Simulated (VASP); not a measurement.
Calculation: PBEsol GGA, VASP's PBE PAW potentials (set 64) (plane waves; VASP).

VASP input:

**KPOINTS**
```
Automatic mesh
0
Gamma
9 9 9
0 0 0
```

File POSCAR:
```
Cu3Au
1
    3.5102425934     0.0000000000    -0.0000000000
    0.0000000000     3.5102425934    -0.0000000000
    0.0000000000     0.0000000000     3.5102425934
Cu Au
3 1
Direct
  0.0000000000   0.5000000000   0.5000000000
  0.5000000000   0.0000000000   0.5000000000
  0.5000000000   0.5000000000   0.0000000000
  0.0000000000   0.0000000000   0.0000000000
```

### INCAR
```
ALGO=Normal
EDIFF=1E-6
EDIFFG=-0.02
ENCUT=500
GGA=PS
IBRION=2
ISIF=3
ISMEAR=1
LASPH=.TRUE.
LCHARG=.FALSE.
LMAXMIX=6
LREAL=.FALSE.
LWAVE=.FALSE.
NELM=100
NSW=40
PREC=Accurate
PSTRESS=450
SIGMA=0.1
SYSTEM=Cu3Au
```

POTCAR, in this order: Cu Au (PBE.64 set). Program: vasp_std.

The run wrote:

OSZICAR:
```
       N       E                     dE             d eps       ncg     rms          rms(c)
DAV:   1     0.347323144219E+03    0.34732E+03   -0.20351E+04  1964   0.282E+03
DAV:   2     0.109677423410E+02   -0.33636E+03   -0.32737E+03  1822   0.443E+02
DAV:   3    -0.185423091798E+02   -0.29510E+02   -0.28592E+02  2060   0.176E+02
DAV:   4    -0.193970212045E+02   -0.85471E+00   -0.85028E+00  2476   0.346E+01
DAV:   5    -0.194077992843E+02   -0.10778E-01   -0.10773E-01  2686   0.330E+00    0.221E+01
DAV:   6    -0.170400662932E+02    0.23677E+01   -0.25447E+01  1976   0.121E+02    0.768E+00
DAV:   7    -0.162194853872E+02    0.82058E+00   -0.69610E+00  2262   0.866E+01    0.759E+00
DAV:   8    -0.161339508262E+02    0.85535E-01   -0.49238E-01  2740   0.129E+01    0.414E+00
DAV:   9    -0.161155480859E+02    0.18403E-01   -0.28214E-01  2856   0.133E+01    0.183E+00
DAV:  10    -0.160974188991E+02    0.18129E-01   -0.10104E-01  2900   0.833E+00    0.206E-01
DAV:  11    -0.160978352819E+02   -0.41638E-03   -0.64656E-03  2538   0.940E-01    0.163E-01
DAV:  12    -0.160977369287E+02    0.98353E-04   -0.46071E-04  2900   0.324E-01    0.124E-02
DAV:  13    -0.160977357907E+02    0.11379E-05   -0.50805E-05  2002   0.734E-02    0.120E-02
DAV:  14    -0.160977354130E+02    0.37769E-06   -0.11162E-06  1136   0.199E-02
   1 F= -.39494964E+01 E0= -.39487250E+01  d E =-.394950E+01
```

File OUTCAR:
```
------------------------ aborting loop because EDIFF is reached ----------------------------------------
  FORCE on cell =-STRESS in cart. coord.  units (eV):
  Direction    XX          YY          ZZ          XY          YZ          ZX
  --------------------------------------------------------------------------------------
  Total       12.1703684     12.1703684     12.1703684      0.0000000      0.0000000      0.0000000
  in kB      450.8197268    450.8197268    450.8197268      0.0000000      0.0000000      0.0000000
  external PRESSURE =       0.8197268 kB  Pullay stress =     450.0000000 kB
  volume of cell :       43.25
      direct lattice vectors                 reciprocal lattice vectors
     3.510242593  0.000000000  0.000000000     0.284880595  0.000000000  0.000000000
     0.000000000  3.510242593  0.000000000     0.000000000  0.284880595  0.000000000
     0.000000000  0.000000000  3.510242593     0.000000000  0.000000000  0.284880595
  FREE ENERGIE OF THE ION-ELECTRON SYSTEM (eV)
  ---------------------------------------------------
  free  energy   TOTEN  =       -16.0977354130 eV

  energy  without entropy=      -16.0954211303  energy(sigma->0) =      -16.09696399
  enthalpy is  TOTEN    =        -3.9494964443 eV   P V=       12.1482389687

 reached required accuracy - stopping structural energy minimisation
```
(Selected blocks of OUTCAR.)

The compound is Cu3Au in the L1_2 structure. It was relaxed first under an external pressure of 45 GPa.
